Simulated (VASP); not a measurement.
# CuPt6 (Pm-3m) in VASP: further runs

The runs below take CuPt6 through single point, with PBE.

Everything below comes from runs of VASP 6.6.1. Logs are shortened: lines on timing, memory, paths and dates and some standing lists are left out, and cuts for length are marked.

### Step 1. The cell of the first run

Symmetry: Pm-3m, No. 221, cubic system. Conventional cell: a = 6.112 Å, b = 6.112 Å, c = 6.112 Å, α = 90.00°, β = 90.00°, γ = 90.00°. Cu (site symmetry m-3m) is surrounded by 24 Pt at 4.49 Å. Around Pt (site symmetry 4mm) lie 5 Pt at 2.41 to 2.62 Å.

The cell was built by a generator and needn't be a form met in nature.

### Step 2. Single point, PBE (species swapped into the EuB6 type (Pm-3m, No. 221))

Input file INCAR:

```
SYSTEM = CuPt6
PREC     = Accurate       ! precision mode
ENCUT    = 520            ! plane-wave cutoff, eV
EDIFF    = 1E-6           ! SCF threshold, eV
ISMEAR   = 0              ! smearing method
SIGMA    = 0.1            ! smearing width, eV
LREAL    = .False.        ! projectors in reciprocal space
LASPH    = .True.         ! aspherical terms in the spheres
NELM     = 100            ! most SCF steps
ALGO     = Fast           ! electronic algorithm
ISIF     = 2              ! what is computed and relaxed
LWAVE    = .False.        ! write WAVECAR
LCHARG   = .True.         ! write CHGCAR
GGA      = PE             ! functional
LELF     = .True.         ! ELF
LVHAR    = .True.       
NBANDS   = 44             ! bands
```

Input file KPOINTS:

```
Automatic mesh
0
Gamma
  6 6 6
  0 0 0
```

Input file POSCAR:

```
CuPt6
1.0
    6.1115502202      0.0000000000      0.0000000000
    0.0000000000      6.1115502202      0.0000000000
    0.0000000000      0.0000000000      6.1115502202
Cu Pt
1 6
Direct
    0.0000000000      0.0000000000      0.0000000000
    0.8025925487      0.5000000000      0.5000000000
    0.1974074513      0.5000000000      0.5000000000
    0.5000000000      0.5000000000      0.8025925487
    0.5000000000      0.5000000000      0.1974074513
    0.5000000000      0.1974074513      0.5000000000
    0.5000000000      0.8025925487      0.5000000000
```

Potentials or basis: VASP PAW PBE potentials, release 64 (Cu, Pt).

Run with:

```console
> cat potpaw_PBE.64/Cu/POTCAR potpaw_PBE.64/Pt/POTCAR > POTCAR
> mpirun -np 1 vasp_std > vasp.out
```

OUTCAR:

```text
SYSTEM = CuPt6
   PREC = Accurate
   ENCUT = 520
   EDIFF = 1E-6
   ISMEAR = 0
   LREAL = .False.
   LASPH = .True.
   NELM = 100
   ISIF = 2
   GGA = PE

 ion  position               nearest neighbor table
   1  0.000  0.000  0.000-
   2  0.803  0.500  0.500-   3 2.41   4 2.62   5 2.62   6 2.62   7 2.62
   3  0.197  0.500  0.500-   2 2.41   4 2.62   5 2.62   6 2.62   7 2.62
   4  0.500  0.500  0.803-   5 2.41   3 2.62   2 2.62   6 2.62   7 2.62
   5  0.500  0.500  0.197-   4 2.41   3 2.62   2 2.62   6 2.62   7 2.62
   6  0.500  0.197  0.500-   7 2.41   3 2.62   4 2.62   5 2.62   2 2.62
   7  0.500  0.803  0.500-   6 2.41   3 2.62   4 2.62   5 2.62   2 2.62

  LATTYP: Found a simple cubic cell.
 ALAT       =     6.1115502202

  Lattice vectors:

 A1 = (   6.1115502202,   0.0000000000,   0.0000000000)
 A2 = (   0.0000000000,   6.1115502202,   0.0000000000)
 A3 = (   0.0000000000,   0.0000000000,   6.1115502202)

Analysis of symmetry for initial positions (statically):
=====================================================================
 Subroutine PRICEL returns:
 Original cell was already a primitive cell.

 Routine SETGRP: Setting up the symmetry group for a
 simple cubic supercell.

 Subroutine GETGRP returns: Found 48 space group operations
 (whereof 48 operations were pure point group operations)
 out of a pool of 48 trial point group operations.

The static configuration has the point symmetry O_h .

Analysis of symmetry for dynamics (positions and initial velocities):
=====================================================================
 Subroutine PRICEL returns:
 Original cell was already a primitive cell.

 Routine SETGRP: Setting up the symmetry group for a
 simple cubic supercell.

 Subroutine GETGRP returns: Found 48 space group operations
 (whereof 48 operations were pure point group operations)
 out of a pool of 48 trial point group operations.

The dynamic configuration has the point symmetry O_h .

 Subroutine INISYM returns: Found 48 space group operations
 (whereof 48 operations are pure point group operations),
 and found     1 'primitive' translations

----------------------------------------------------------------------------------------

                                     Primitive cell

  volume of cell :     228.2728

  direct lattice vectors                    reciprocal lattice vectors
[... 96 lines left out ...]
   IBRION =     -1    ionic relax: 0-MD 1-quasi-New 2-CG
   NFREE  =      0    steps in history (QN), initial steepest desc. (CG)
   ISIF   =      2    stress and relaxation
   ISYM   =      2    0-nonsym 1-usesym 2-fastsym
   POTIM  = 0.5000    time-step for ionic-motion
   TEBEG  =    0.0;   TEEND  =   0.0 temperature during run
   PSTRESS=    0.0 pullay stress
   NELECT =      71.0000    total number of electrons
   NUPDOWN=      -1.0000    fix difference up-down
   EMIN   =  10.00;   EMAX   =-10.00  energy-range for DOS
   EFERMI =   0.00;   METHOD = LEGACY
   ISMEAR =     0;   SIGMA  =   0.10  broadening in eV -4-tet -1-fermi 0-gaus
   EFERMI_NEDOS =   21; number of points for ismear=-14 and -15
   IALGO  =     68    algorithm
   IMIX   =      4    mixing-type and parameters
     AMIX     =   0.40;   BMIX     =  1.00
     AMIX_MAG =   1.60;   BMIX_MAG =  1.00
  volume/ion in A,a.u.               =      32.61       220.07
  Fermi-wavevector in a.u.,A,eV,Ry     =   1.109199  2.096083 16.739560  1.230323
  Thomas-Fermi vector in A             =   2.245736
   LORBIT       =      0    0 simple, 1 ext, 2 COOP (PROOUT), +10 PAW based schemes
   GGA     = PE    functional components
   LHFCALC =     F    Hartree Fock is set to
   AEXX    =    0.0000 exact exchange contribution
   IVDW    =     0    specifies the selected vdW correction
   LEPSILON=     F    determine dielectric tensor
   LRPA    =     F    only Hartree local field effects (RPA)
 non-spin polarized calculation
 RMM-DIIS sequential band-by-band and
 Gauss-broadening in eV      SIGMA  =   0.10
  energy-cutoff  :      520.00
  volume of cell :      228.27
 maximum number of plane-waves:      6187
 NGX is ok and might be reduce to    48
   NGX = 23   NGY = 23   NGZ = 23

 number of electron      70.9999963 magnetization

 Free energy of the ion-electron system (eV)
  ---------------------------------------------------
  ext. energy  EPLUGINS =         0.00000000
  ---------------------------------------------------
  free energy    TOTEN  =       -30.43783352 eV

  energy without entropy =      -30.38751857  energy(sigma->0) =      -30.41267605

 E-fermi :   2.0053     XC(G=0):  -8.3568

 val. band max:        2.0038225767   @ k =   0.3333   0.3333   0.1667
 cond. band min:       2.0101514439   @ k =   0.5000   0.3333   0.0000
 fundamental gap:      0.0063288672
 Fermi energy:         2.0053422948

 k-point     1 :       0.0000    0.0000    0.0000
  band No.  band energies     occupation
      1      -6.4326      2.00000
      2      -3.2300      2.00000
      3      -3.2300      2.00000
      4      -3.2300      2.00000
      5      -2.7471      2.00000
      6      -2.0629      2.00000
[... 929 lines left out ...]
     43       3.6758      0.00000
     44       9.2768      0.00000

------------------------ aborting loop because EDIFF is reached ----------------------------------------

  FORCE on cell =-STRESS in cart. coord.  units (eV):
  Direction    XX          YY          ZZ          XY          YZ          ZX
  --------------------------------------------------------------------------------------
  -------------------------------------------------------------------------------------
  Total       -0.3587764     -0.3587764     -0.3587764      0.0000000      0.0000000     -0.0000000
  in kB       -2.5181425     -2.5181425     -2.5181425      0.0000000      0.0000000     -0.0000000
  external PRESSURE =      -2.5181425 kB  Pullay stress =       0.0000000 kB

 VOLUME and BASIS-vectors are now :
 -----------------------------------------------------------------------------
  energy-cutoff  :      520.00
  volume of cell :      228.27
      direct lattice vectors                 reciprocal lattice vectors
     6.111550220  0.000000000  0.000000000     0.163624607  0.000000000  0.000000000
     0.000000000  6.111550220  0.000000000     0.000000000  0.163624607  0.000000000
     0.000000000  0.000000000  6.111550220     0.000000000  0.000000000  0.163624607

 POSITION                                       TOTAL-FORCE (eV/Angst)
 -----------------------------------------------------------------------------------
      0.00000      0.00000      0.00000        -0.000000     -0.000000     -0.000000
      4.90508      3.05578      3.05578        -0.014262     -0.000000     -0.000000
      1.20647      3.05578      3.05578         0.014262     -0.000000     -0.000000
      3.05578      3.05578      4.90508        -0.000000     -0.000000     -0.014262
      3.05578      3.05578      1.20647        -0.000000     -0.000000      0.014262
      3.05578      1.20647      3.05578        -0.000000      0.014262     -0.000000
      3.05578      4.90508      3.05578        -0.000000     -0.014262     -0.000000
 -----------------------------------------------------------------------------------
    total drift:                                0.000000     -0.000000     -0.000000

  FREE ENERGIE OF THE ION-ELECTRON SYSTEM (eV)
  ---------------------------------------------------
  free  energy   TOTEN  =       -30.4378335249 eV

  energy  without entropy=      -30.3875185705  energy(sigma->0) =      -30.41267605
```

OSZICAR:

```text
N       E                     dE             d eps       ncg     rms          rms(c)
DAV:   1     0.539474273184E+03    0.53947E+03   -0.30762E+04  1760   0.150E+03
DAV:   2     0.266848060084E+02   -0.51279E+03   -0.48116E+03  1932   0.328E+02
DAV:   3    -0.293758204160E+02   -0.56061E+02   -0.51635E+02  2500   0.108E+02
DAV:   4    -0.322371797783E+02   -0.28614E+01   -0.27545E+01  2124   0.218E+01
DAV:   5    -0.323917845827E+02   -0.15460E+00   -0.15348E+00  2468   0.585E+00    0.219E+01
RMM:   6    -0.306928955456E+02    0.16989E+01   -0.43217E+00  1800   0.123E+01    0.122E+01
RMM:   7    -0.304372713477E+02    0.25562E+00   -0.19336E+00  2213   0.984E+00    0.469E+00
RMM:   8    -0.304711517853E+02   -0.33880E-01   -0.55566E-01  2351   0.390E+00    0.127E+00
RMM:   9    -0.304436257553E+02    0.27526E-01   -0.14220E-01  2223   0.230E+00    0.125E+00
RMM:  10    -0.304380429775E+02    0.55828E-02   -0.56104E-02  1874   0.115E+00    0.349E-01
RMM:  11    -0.304376967513E+02    0.34623E-03   -0.51448E-03  2085   0.444E-01    0.170E-01
RMM:  12    -0.304378234904E+02   -0.12674E-03   -0.16300E-03  2348   0.200E-01    0.436E-02
RMM:  13    -0.304378219593E+02    0.15312E-05   -0.33475E-04  2293   0.956E-02    0.191E-02
RMM:  14    -0.304378306292E+02   -0.86700E-05   -0.11309E-04  2413   0.416E-02    0.947E-03
RMM:  15    -0.304378333237E+02   -0.26945E-05   -0.20858E-05  1863   0.170E-02    0.307E-03
RMM:  16    -0.304378335249E+02   -0.20112E-06   -0.29308E-06  1228   0.124E-02
   1 F= -.30437834E+02 E0= -.30412676E+02  d E =-.503150E-01
```

Run time: 1.8 min. Hardware: 1 thread of Intel Xeon 6975P-C (Granite Rapids), shared host; peak memory 0.42 GiB.

Results:

- Free energy: -30.4378 eV
- Pressure: -0.3 GPa
- Largest force: 0.014 eV/Å
- Band gap on the k mesh: none (metal or under the smearing width)

Forces on the atoms (eV/Å):
```
Cu   0.000  0.000  0.000
Pt  -0.014  0.000  0.000
Pt   0.014  0.000  0.000
Pt   0.000  0.000 -0.014
Pt   0.000  0.000  0.014
Pt   0.000  0.014  0.000
Pt   0.000 -0.014  0.000
```

### Step 3. Single point, PBE (cell x1)

Input file INCAR:

```
SYSTEM = CuPt6
ALGO = Fast ; EDIFF = 1E-6
ENCUT = 520 ; GGA = PE
ISIF = 2 ; ISMEAR = 0
LASPH = .TRUE. ; LCHARG = .TRUE.
LELF = .TRUE. ; LREAL = .FALSE.
LVHAR = .TRUE. ; LWAVE = .FALSE.
NBANDS = 44 ; NELM = 100
PREC = Accurate ; SIGMA = 0.2
```

Input file KPOINTS:

```
k-points
0
G
  4 4 4
  0 0 0
```

POSCAR: that of step 2 with these lines changed.

```diff
@@ -8,3 +8,3 @@
 Direct
-    0.0000000000      0.0000000000      0.0000000000
+    1.0000000000      1.0000000000      0.0000000000
     0.8025925487      0.5000000000      0.5000000000
```

Potentials or basis: VASP PAW PBE potentials, release 64 (Cu, Pt).

Run with:

```console
> cat potpaw_PBE.64/Cu/POTCAR potpaw_PBE.64/Pt/POTCAR > POTCAR
> mpirun -np 1 vasp_std > vasp.out
```

It took 1.8 min on 1 thread of Intel Xeon Platinum 8259CL at 2.50GHz (Skylake/Cascade Lake), shared host; peak memory 0.36 GiB.

It converged, with:

| Property | Result |
| --- | --- |
| Free energy | -30.5026 eV |
| Pressure | -0.2 GPa |
| Largest force | 0.042 eV/Å |
| Band gap on the k mesh | none (metal or under the smearing width) |

Forces in eV/Å, atoms in the order of the input:
```
Cu   0.000  0.000  0.000
Pt  -0.042  0.000  0.000
Pt   0.042  0.000  0.000
Pt   0.000  0.000 -0.042
Pt   0.000  0.000  0.042
Pt   0.000  0.042  0.000
Pt   0.000 -0.042  0.000
```

Levels at points of the mesh, in eV from the Fermi level:
```
           k point  band 32  band 33  band 34  band 35  band 36  band 37  band 38  band 39
(0.00, 0.00, 0.00)    -0.80    -0.34    -0.05     0.75     0.75     0.83     0.83     0.83
(0.50, 0.00, 0.00)    -0.90    -0.80    -0.53    -0.53    -0.16     0.57     0.82     0.83
(0.50, 0.50, 0.00)    -0.46    -0.46    -0.38    -0.38    -0.13     0.00     0.20     0.24
(0.50, 0.50, 0.50)    -0.56    -0.56     0.04     0.04     0.04     0.17     0.18     0.25
```

The run has no spin-orbit coupling, so splittings on Pt are missing.
